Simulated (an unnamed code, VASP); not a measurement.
**Te2Mo: VASP beside the unnamed code**

Aim: how closely do two programs agree when they are given the same cell, functional and k mesh? The cell is taken from a series of runs on this material, whose earlier steps may have relaxed, scaled, displaced or heated it; both programs get it as it stands.

Method: plane waves, with VASP 6.6.1 beside it; PBEsol, in the unnamed code.

**1. The starting structure**

The cell holds 3 atoms: 1 Mo and 2 Te. Its edges and angles: a = 3.430 Å, b = 3.481 Å, c = 30.424 Å, α = 90.0°, β = 90.0°, γ = 119.5°. Vacuum lies along c.

As a file:

```cif
data_structure
_symmetry_space_group_name_H-M 'P 1'
_symmetry_Int_Tables_number 1
_cell_length_a 3.4296
_cell_length_b 3.4812
_cell_length_c 30.4240
_cell_angle_alpha 90.000
_cell_angle_beta 90.000
_cell_angle_gamma 119.511
_cell_volume 316.11
loop_
_atom_site_label
_atom_site_type_symbol
_atom_site_fract_x
_atom_site_fract_y
_atom_site_fract_z
_atom_site_occupancy
Mo1 Mo 0.00000 0.00000 0.32869 1
Te2 Te 0.33132 0.66264 0.38946 1
Te3 Te 0.66868 0.33736 0.26792 1
```

**2. The unnamed code: zone-centre phonons, PBEsol**

The unnamed code runs on its PAW soft_1 files.

Second derivatives magnify differences that forces hide, and they need a tight electronic threshold.

Contents of input.yaml:

```yaml
crystal:
  lattice:
    - [3.4296028271, 0.0, 0.0]
    - [-1.7148014135, 3.0295256366, 0.0]
    - [0.0, 0.0, 30.424]
  atoms:
    - { symbol: Mo, position: [0.0, 0.0, 0.328687878] }
    - { symbol: Te, position: [0.3313188092, 0.6626376185, 0.3894587094] }
    - { symbol: Te, position: [0.6686811908, 0.3373623815, 0.2679170466] }
  periodic: [true, true, false]
kpoints:
  mp_grid: { grid: [15, 15, 1] }
hamiltonian:
  xc: pbesol
  pseudopotentials: { kind: paw, paw: { folder: soft_1 }, xc_functional: pbe }
scf:
  occupations: { method: methfessel_paxton, width: 0.2 }
output:
  eigenvalues: true
phonons:
  method: dfpt
```

Command:

```bash
dft run input.yaml --threads 4 --pin off --max-ram 16384MiB --backend cpu --events-out ev --progress --plain --runs-dir out
```

Numbers of over 12 decimals in the logs are rounded to 6 here.

Output:

```text
Warning: crystal.symmetry: narrowed to the stabiliser of the run's FFT grids — unitary ops 4 → 2. A phonons.method: dfpt run fills in the rows of the dynamical matrix that it does not solve by its symmetry operations, which is exact only for operations that map its FFT grids onto themselves: filled in by any other, the frequencies could depend on the order in which like atoms are typed, or, by more than the grids' own error, on where the crystal sits among the grids' points. Excluded: 2 operations. The run can therefore solve more perturbations, solve them on more k-points, or both, and cost more. [rest of the remark cut]
Engine: dft, aarch64-unknown-linux-gnu
Pseudopotentials: kind: paw
Pseudopotential: Mo, paw, valence charge 14, recommended cutoff 420 eV (normal), soft_1/Mo.paw
Pseudopotential: Te, paw, valence charge 16, recommended cutoff 420 eV (normal), soft_1/Te.paw
Functional definition: PBEsol
  exchange = pbesol_x
  correlation = pbesol_c
Crystal: 3 atoms, lattice volume = 316.107 Å³
Basis set: ecut = 420 eV, 6131 PW (Γ), exchange–correlation on 48×48×432 points (8 copies of the dense FFT grid, shifted against one another)
Bands: 28, of which v1, the nominal top of the filled ones, is band 23 counted from 1 (22 counted from 0)
Symmetry: 4 space group operations
k-points: 64 of 225 (irreducible under 2 space group operations, time reversal used)
Non-local potential: Mo, projectors of the file, l = 0: 3, l = 1: 2, l = 2: 2, l = 3: 1
Non-local potential: Te, projectors of the file, l = 0: 2, l = 1: 2, l = 2: 2, l = 3: 1
PAW form: soft (Blöchl's): semilocal exchange-correlation on the pseudo side does not see the compensation charge
PAW frozen core: Mo, regenerated for the run's functional, and the local potential with it (the file was generated under x = pbe(κ = 0.804, μ = 0.219515), c = pbe(β = 0.066725))
PAW frozen core: Te, regenerated for the run's functional, and the local potential with it (the file was generated under x = pbe(κ = 0.804, μ = 0.219515), c = pbe(β = 0.066725))
PAW one-centre angular grid: Mo, 590 points (default); XC on 64 Gauss nodes
PAW one-centre angular grid: Te, 590 points (default); XC on 64 Gauss nodes
Initial density: superposition of atomic densities (neutral atoms: chi_scale 0, normalization atom)
Initial wavefunctions: pseudopotential atomic-orbital guess
Functional: x = pbesol(κ = 0.804, μ = 0.123457), c = pbesol(β = 0.046)
SCF iter   1: F=—  HF=-18701.697549 eV  |F-HF|=—  |Δ(HF+E_count)|=         —  Δρ=2.39e-2  dr2=2.47e0  ethr=3.10e-3  ⟨swp⟩=15.8  Hψ=13819  notcnv=0
preconditioner: auto → LDOS  [metal: Δε(μ)=0.027 eV  Ē_g=7.693 eV  σ=0.200 eV  W_gap=0.12  n_scr=18 (ndim 8)  ℏωp=8.9 eV  f_vac=0.736  D(μ)=1.03/eV (n_scr^D=6)  β→1.0]
SCF iter   2: F=—  HF=-18701.465678 eV  |F-HF|=—  |Δ(HF+E_count)|=   2.32e-1  S|Δr|=    0.00e0  Δρ=2.09e-2  dr2=1.93e0  ethr=3.10e-3  ⟨swp⟩=4.2  Hψ=5043  notcnv=0
SCF iter   3: F=—  HF=-18700.982774 eV  |F-HF|=—  |Δ(HF+E_count)|=   4.83e-1  S|Δr|=    0.00e0  Δρ=3.67e-3  dr2=7.27e-2  ethr=3.10e-3  ⟨swp⟩=3.8  Hψ=4711  notcnv=0  defer=1
SCF iter   4: F=—  HF=-18700.969262 eV  |F-HF|=—  |Δ(HF+E_count)|=   1.35e-2  S|Δr|=    0.00e0  Δρ=6.93e-4  dr2=3.15e-3  ethr=1.58e-4  ⟨swp⟩=2.6  Hψ=3207  notcnv=0  defer=2
SCF iter   5: F=—  HF=-18700.968542 eV  |F-HF|=—  |Δ(HF+E_count)|=   7.20e-4  S|Δr|=    0.00e0  Δρ=2.22e-4  dr2=3.52e-4  ethr=6.84e-6  ⟨swp⟩=4.0  Hψ=4625  notcnv=0  defer=2
SCF iter   6: F=—  HF=-18700.968548 eV  |F-HF|=—  |Δ(HF+E_count)|=   5.64e-6  S|Δr|=    0.00e0  Δρ=5.32e-5  dr2=5.44e-6  ethr=7.64e-7  ⟨swp⟩=3.3  Hψ=3694  notcnv=0  defer=2
SCF iter   7: F=—  HF=-18700.968557 eV  |F-HF|=—  |Δ(HF+E_count)|=   9.15e-6  S|Δr|=    0.00e0  Δρ=1.05e-5  dr2=3.41e-7  ethr=1.18e-8  ⟨swp⟩=3.9  Hψ=4254  notcnv=0  defer=2
SCF iter   8: F=—  HF=-18700.968648 eV  |F-HF|=—  |Δ(HF+E_count)|=   9.11e-5  S|Δr|=    0.00e0  Δρ=1.66e-6  dr2=7.66e-9  ethr=7.40e-10  ⟨swp⟩=3.8  Hψ=4153  notcnv=0  defer=3
SCF iter   9: F=—  HF=-18700.968648 eV  |F-HF|=—  |Δ(HF+E_count)|=   2.84e-8  S|Δr|=    0.00e0  Δρ=3.70e-7  dr2=1.27e-9  ethr=1.67e-11  ⟨swp⟩=3.6  Hψ=4177  notcnv=0  defer=3
SCF iter  10: F=—  HF=-18700.968648 eV  |F-HF|=—  |Δ(HF+E_count)|=  9.46e-10  S|Δr|=    0.00e0  Δρ=1.13e-7  dr2=5.14e-11  ethr=2.76e-12  ⟨swp⟩=3.6  Hψ=3859  notcnv=0  defer=3
SCF iter  11: F=-18700.968648 eV  HF=-18700.968648 eV  |F-HF|=1.49e-10  |Δ(HF+E_count)|=   4.10e-9  S|Δr|=    0.00e0  Δρ=2.53e-8  dr2=1.94e-12  ethr=1.00e-12  ⟨swp⟩=17.1  Hψ=14874  notcnv=0
SCF 1 converged in 11 iterations: F = -18700.968648 eV  dr2 = 1.94e-12
  greatest PAW one-centre occupation: 0.998 electrons in one spin orbital (limit 2), on the Mo atom at site 0 (counted from 0), in its partial waves of l = 0
DFPT response loops at Γ: preconditioner auto → none (partly filled bands, converged f_vac=0.741); β = 0.50; Broyden in place of MSR1
SCF converged after 11 iterations
Stability not checked: this state was not tested for a lower state beside it, because cold or Methfessel-Paxton smearing, or corrected tetrahedra, fill the levels in a way that the test cannot read (fill_not_monotonic; see scf.lower_state_search)
Free energy (F): -18700.968648 eV
Harris-Foulkes:  -18700.968648 eV  (|F-HF|=1.49e-10)
Internal energy: -18700.971935 eV  (E = F + TS)
E sigma→0 (E₀):  -18700.969470 eV
Entropy (-TS):   0.003286 eV (1.095 meV/atom)
Fermi energy:    -4.250227 eV
Step filling:    the computed levels leave a gap of 0.0081 eV = 0.0 smearing widths at the electron count; against every level under it full and every level over it empty, smearing changes F+E_penalty+E_count by +1.432 meV and its σ→0 estimate by +0.610 meV
--- Per-component energies (eV) ---
  E_band       = -1363.583996
  E_kinetic    = 768.589946
  E_local      = -109565.926089  (includes V_loc(G=0)·N_el)
  E_nonlocal   = 289.039875
  E_hartree    = 54261.562856
  E_xc         = -418.228324
  E_vxc        = -423.003887  (∫ρ·V_xc dr)
  E_paw        = -12342.943231  (= ΣΔE_a)
  E_vpaw       = -955.409576  (= ΣTr[D̂ρ^β])
  E_aug_tail   = 0.000220  (compensation charges beyond the density's cutoff)
  E_ewald      = 48305.973889
  E_core_change = 0.958922  (= ΣΔE_core)
  E_smearing   = 0.003286  (= −TS)
  E_closure    = -0.000000  (closes the sum)
  Σ components = -18700.968648   (vs F -18700.968648, Δ=0.00e0)
--- Band table (eV; the first three rows and the last of 64) ---
  k-point 0: bands = [... 19 lower, -6.6630, -5.6560, -5.1107, -4.9610, -2.8167, -2.6077, -0.6699, -0.5843, ... 1 higher]
  k-point 1: bands = [... 19 lower, -6.5884, -5.6647, -5.2369, -5.0391, -3.0942, -2.5862, -1.0774 (-1.0774°), -0.5817, ... 1 higher]
  k-point 2: bands = [... 19 lower, -6.4630, -5.8687, -5.4859, -5.2061, -3.5431, -2.5863, -1.9121, -0.8160, ... 1 higher]
  k-point 63: bands = [... 19 lower, -7.7763, -7.5232, -6.7590, -4.5268, -4.1672, -3.1032, -2.8574, -1.1230, ... 1 higher]
  ° read free of the cell's end (the report's vacuum.weakly_bound_levels)
--- Phonons (Γ-DFPT): 9 representative perturbations + reference, on 64 of 225 k-points (Σ response iterations 36) ---
  ASR residual: 1.147e-4 → 0.000e0 eV/Å²; symmetrization residual: 4.781e-5 eV/Å²
  The last average, over the group as it would stand without the narrowing to the FFT grids, took up to 1.063e-5 eV/Å² of the zone centre's force constants
  ASR residual per site (eV/Å²): 1.15e-4 7.06e-5 6.24e-5
  Γ frequencies (cm⁻¹): 0.00 0.00 0.00 112.01 112.96 161.52 175.02 179.87 250.24
  non-analytic LO–TO correction: not included (Born effective charges unavailable; polar crystals: no LO–TO splitting at Γ)
```

It took 2.5 min on 4 threads of Arm Neoverse V1, shared host; peak memory 2 GiB.

Reading the cycles: dr2 is the Hartree energy of the density residual (eV), the measure of convergence; HF is the Harris–Foulkes estimate of the energy, which meets the free energy F at convergence.

(Part 1 of 2 ends here.)

[Lines on the potential files, build, host, timing and source positions are cut from VASP's logs without a mark.]

[Logs are printed without paths, hosts, clocks, repeated set-up lines and the standing remarks that a program may print on its own settings, such as how far it seeks lower states.]

[Hosts, paths, dates, database ids (printed as entryN), source tags and the programs' standing remarks are cut or masked in the printed files.]

[VASP runs that did not converge can be left out without a line of their own.]
